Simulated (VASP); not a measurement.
VASP runs on InSb (space group F-43m) share one base input (PBE GGA, plane waves, VASP's PBE PAW potentials (set 64)) and change the settings named in each case.

KPOINTS:
```
Automatic
0
G
9 9 9
0 0 0
```

### POSCAR
```
InSb
1.0
  0.0000000000   3.3467910000   3.3467910000
  3.3467910000   0.0000000000   3.3467910000
  3.3467910000   3.3467910000   0.0000000000
In Sb
1 1
Direct
  0.0000000000   0.0000000000   0.0000000000
  0.2500000000   0.2500000000   0.2500000000
```

**INCAR**
```
! general
SYSTEM  = InSb
PREC    = Accurate
ENCUT   = 300   ! plane-wave cut-off (eV)
LREAL   = F   ! projection in real space or not
LASPH   = T

! electronic loop
EDIFF   = 1E-6
NELM    = 100
ALGO    = Normal   ! blocked Davidson
LMAXMIX = 4   ! l cut-off of mixed one-centre charges

! smearing
ISMEAR  = -1   ! Fermi-Dirac
SIGMA   = 0.1

! functional
GGA     = PE

! ions
ISIF    = 2   ! forces and stress, cell fixed

! output
LWAVE   = F
LCHARG  = F
```

POTCAR, in this order: In_d Sb (PBE.64 set). Program: vasp_std.

```csv
change,E (eV/atom),P (GPa),−TS (eV)
base run,-3.4721,-1.08,-0.0032
"GGA removed, POTCAR In_d Sb (LDA.64 set)",-4.0545,-4.07,-0.0045
"GGA_COMPAT = .FALSE., LNONCOLLINEAR = .TRUE., LSORBIT = .TRUE., MAGMOM = 0.0 0.0 0.0 0.0 0.0 0.0, program vasp_ncl",-3.5236,-1.03,-0.0040
KPOINTS 3×3×3 Γ-centred mesh,-3.2673,0.24,-0.0189
```
 Energies of different potentials or functionals have different zeros. At this cut-off the stress carries a Pulay error, which pulls relaxed volumes low.

The structure comes from a computed database's InSb entry, with the cell rescaled, so the pressures aren't those of the entry's own cell; how it stands against other phases isn't given here. The cell was not relaxed at this level.
